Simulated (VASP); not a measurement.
These are MS2 meta-GGA, VASP's PBE PAW potentials (set 64) (plane waves; VASP 6.6.1) values and carry that method's errors.

Input for VASP

### INCAR
```
# general
SYSTEM =PtTe2
PREC   =Accurate
ENCUT  =520
LREAL  =.FALSE.
LASPH  =.TRUE.

# electronic loop
EDIFF  =1E-7
NELM   =100
ALGO   =Normal
LMAXMIX=6
LMIXTAU=.TRUE.

# smearing
ISMEAR =1
SIGMA  =0.1

# functional
METAGGA=MS2

# ions
IBRION =2
NSW    =30
ISIF   =4
EDIFFG =-0.01

# output
LWAVE  =.FALSE.
LCHARG =.FALSE.
```

### POSCAR
```
PtTe2
1.0
  1.9783993227  -3.4266877727   0.0000000000
  1.9783993227   3.4266877727   0.0000000000
  0.0000000000   0.0000000000   4.9764484624
Te Pt
2 1
direct
  0.3333330000   0.6666670000   0.2633221659
  0.6666670000   0.3333330000   0.7366778341
  1.0000000000   0.0000000000   0.0000000000
```

**KPOINTS**
```
Automatic mesh
0
Gamma
9 9 6
0 0 0
```

POTCAR, in this order: Te Pt (PBE.64 set). Program: vasp_std.

### Question
What will the output report for the number of irreducible k-points (NKPTS), largest plane-wave count, number of space-group operations, FFT grid (NGX, NGY, NGZ)?

### Answer

The number of irreducible k-points (NKPTS) comes out as 62, the largest plane-wave count comes out as 1848 and the number of space-group operations comes out as 12. The FFT grid (NGX, NGY, NGZ) is 30 × 30 × 40.

The compound is PtTe2 in the 1T layered structure. This cell is one point of a volume scan, at 0.94 of the reference volume. Symmetry was kept, so distortions that lower it aren't found.
